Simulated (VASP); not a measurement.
Level of theory: HSE06 screened hybrid, VASP's PBE PAW potentials (set 64) (plane waves; VASP).

A VASP calculation is set up with these files.

POSCAR:
```
B31N32Si
1
    7.2488848260     0.0000000000     0.0000000000
    0.0000000000     7.2488848260     0.0000000000
    0.0000000000     0.0000000000     7.2488848260
B N Si
31 32 1
Direct
  0.5007632732   0.0003470775   0.9989984281
  0.7501238495   0.2481978665   0.9987414742
  0.7498871712   0.0001287863   0.2499066281
  0.0006672565   0.0001537939   0.9991124124
  0.2488403691   0.2483514503   0.9991575101
  0.5008653107   0.5003652243   0.9989326383
  0.7499348110   0.7494712383   0.9992085290
  0.2486802810   0.0006023352   0.2496825751
  0.5008122508   0.2434387692   0.2459187950
  0.7531270287   0.5005444368   0.2466326279
  0.5008338868   0.0003658702   0.4989033451
  0.7538295254   0.2434500739   0.4990018646
  0.7501087491   0.0005868565   0.7511090741
  0.0008182386   0.5002661542   0.9989331099
  0.2486899708   0.7496535397   0.9987006164
  0.0010325475   0.2482406560   0.2496741238
  0.2438949775   0.5003498429   0.2459048433
  0.5009561417   0.7526339419   0.2465995084
  0.0007970363   0.0003092891   0.4990359109
  0.2450413330   0.2445885413   0.4982509057
  0.7531050935   0.7526499265   0.4988028128
  0.2488721307   0.0001729696   0.7509378002
  0.5015107485   0.2445545997   0.7547746951
  0.7538218244   0.5003598128   0.7558933331
  0.0005825327   0.7494594823   0.2498602037
  0.0008791852   0.5004035180   0.4988710215
  0.2439023864   0.7533545511   0.4989414087
  0.0006387026   0.2483398533   0.7509373630
  0.2450980293   0.5010051693   0.7547386084
  0.5007924741   0.7533235951   0.7558802361
  0.0010962839   0.7496354288   0.7510895958
  0.6252363296   0.1228923489   0.1228861261
  0.8765492210   0.3745722807   0.1232023726
  0.8768692703   0.1229051113   0.3746012805
  0.1250019044   0.1245263329   0.1244399019
  0.3748889614   0.3744408463   0.1245410968
  0.6249930010   0.6245465073   0.1240974589
  0.8751044444   0.8746030880   0.1246906967
  0.3747833855   0.1240371633   0.3744417678
  0.6347796958   0.3628197090   0.3649214786
  0.8756203979   0.6245223281   0.3747950974
  0.6252846604   0.1240305715   0.6250116617
  0.8751887937   0.3744252356   0.6248679264
  0.8753201524   0.1245223337   0.8747585534
  0.1233593285   0.6247965726   0.1228478150
  0.3750239562   0.8760846284   0.1232133696
  0.1245043746   0.3743370624   0.3744322699
  0.3632606032   0.6343257310   0.3649390334
  0.6249838502   0.8751612187   0.3747869844
  0.1239658058   0.1234580990   0.6248545563
  0.3668177794   0.3663422696   0.6329635783
  0.6347853191   0.6343566324   0.6365550963
  0.8765668456   0.8760292269   0.6247733929
  0.3749467153   0.1234556139   0.8758556802
  0.6253334473   0.3742970780   0.8752841763
  0.8769034252   0.6247561102   0.8763714267
  0.1233416947   0.8764048221   0.3745495616
  0.1245059087   0.6248412914   0.6250101193
  0.3749131578   0.8747905050   0.6248569788
  0.1239396952   0.3744200658   0.8758315730
  0.3747767223   0.6248047544   0.8752486370
  0.6252510129   0.8763975097   0.8764122923
  0.1250471444   0.8748431477   0.8747334953
  0.5028225961   0.5024221538   0.4968245455
```

**KPOINTS**
```
kpoints
0
gamma
 1 1 1
```

**INCAR**
```
SYSTEM = B31N32Si
PREC = Normal; ENCUT = 400; LREAL = Auto
LASPH = .TRUE.; ISYM = 0
EDIFF = 1E-5; NELM = 50; NELMIN = 4
ALGO = Normal
ISMEAR = 0; SIGMA = 0.05
GGA = PE; LHFCALC = .TRUE.; AEXX = 0.25
HFSCREEN = 0.2; PRECFOCK = Fast
ISPIN = 2; MAGMOM = 64*0.0156; NUPDOWN = 1
ISIF = 0
LWAVE = .FALSE.; LCHARG = .FALSE.; LORBIT = 10
```

POTCAR, in this order: B N Si (PBE.64 set). Program: vasp_gam. Read from the step before: WAVECAR.

The supercell is sampled at Γ alone, which is coarse: total energies, pressure and levels can be off, energies of defects by several tenths of an eV.

Problem. Estimate the energy per atom (σ→0).

Solution. 
```
Property                               Result
---------------------  ----------------------
energy per atom (σ→0)  -971.8 kJ/mol of atoms
```

**OSZICAR**
```
...
DAV:   4    -0.644614527895E+03    0.51748E-02   -0.62754E-03   750   0.190E-01    0.985E-01
DAV:   5    -0.644613269385E+03    0.12585E-02   -0.12887E-03   743   0.908E-02    0.561E-01
DAV:   6    -0.644612863674E+03    0.40571E-03   -0.27079E-04   727   0.473E-02    0.316E-01
DAV:   7    -0.644612743525E+03    0.12015E-03   -0.85975E-05   718   0.278E-02    0.177E-01
DAV:   8    -0.644612709288E+03    0.34237E-04   -0.19040E-05   431   0.142E-02    0.102E-01
DAV:   9    -0.644612699222E+03    0.10067E-04   -0.68510E-06   439   0.898E-03    0.567E-02
DAV:  10    -0.644612696567E+03    0.26543E-05   -0.16629E-06   422   0.422E-03
   1 F= -.64461270E+03 E0= -.64461270E+03  d E =-.183120E-11  mag=     1.0000
```

The cell is a supercell with a defect, built from BN (zinc blende): Si_B. The cell's shape comes from a PBE relaxation.
